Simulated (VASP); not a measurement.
Consider the following.

```yaml
crystal:
  lattice:
    - [5.03725, 0.00000, 0.00000]
    - [-2.51863, 4.36239, 0.00000]
    - [0.00000, 0.00000, 8.86921]
  atoms:
    - { symbol: Cs, position: [0.00000, 0.00000, 0.00000] }
    - { symbol: Cs, position: [0.00000, 0.00000, 0.50000] }
    - { symbol: Br, position: [0.33333, 0.66667, 0.25000] }
    - { symbol: Br, position: [0.66667, 0.33333, 0.75000] }
```

Calculation: r2SCAN meta-GGA, VASP's PBE PAW potentials (set 64) (plane waves; VASP). Run with 400 eV cut-off, 6×6×3 Γ-centred mesh, tetrahedra with Blöchl corrections, potentials Cs_sv Br, 20 bands. Only a few empty bands are included, so the density of states high in the conduction band comes out too low. The tabulated energies are widely spaced against the narrow valence bands, so peaks can be missed or cut and the table can't be integrated to count electrons.

Unless said otherwise, spin-orbit coupling is left out, though it shifts the bands of the heavy elements here.

Q: Tabulate the total density of states (states/eV per cell) against energy (eV; zero at the valence-band maximum or, without a gap, the Fermi level).

A: 
(E (eV), DOS (states/eV)): (-9.89, 0.00); (-9.41, 0.00); (-8.93, 0.00); (-8.46, 0.00); (-7.98, 0.00); (-7.51, 0.00); (-7.03, 0.00); (-6.67, 11.1); (-6.20, 1.31); (-5.72, 0.00); (-5.25, 0.00); (-4.77, 0.00); (-4.29, 0.00); (-3.82, 0.00); (-3.34, 0.00); (-2.87, 0.00); (-2.39, 0.00); (-1.91, 0.00); (-1.44, 0.00); (-0.96, 0.00); (-0.60, 7.60); (-0.13, 28.4); (0.35, 0.00); (0.82, 0.00); (1.30, 0.00); (1.77, 0.00); (2.25, 0.00); (2.73, 0.00); (3.20, 0.00); (3.68, 0.00); (4.15, 0.00); (4.63, 0.00); (5.11, 0.05); (5.46, 0.45); (5.94, 1.94); (6.42, 3.99); (6.89, 5.39); (7.37, 4.43)
Within 2 eV below the valence-band maximum the largest weight inside VASP's projection spheres is Br p.

The structure was generated: CsBr was put into the NiAs type type (P6_3/mmc), which need not be its known phase. It was relaxed first, which changed the volume by -17 %.
